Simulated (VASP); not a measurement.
All values below come from revTPSS meta-GGA, VASP's PBE PAW potentials (set 64) (plane waves; VASP). For the first row: Settings: 520 eV cut-off, 8×8×8 Γ-centred mesh, Gaussian smearing of 0.050 eV, potentials Ca_sv Se.

```csv
system,energy (eV/atom)
CaSe (rock salt),-1.3164
Ca atom,-0.2658
Se atom,6.5798
```

Atoms are spin-polarised in a large box without symmetry, with the spin fixed by Hund's rule, and may not be in the lowest state of each functional; no zero-point energy is added.

Question: What is the cohesive energy per atom of CaSe?

Answer: The references average (1×(-0.2658) + 1×(6.5798))/2 = 3.1570 eV, so the cohesive energy is 3.1570 − (-1.3164) = 4.473 eV/atom.
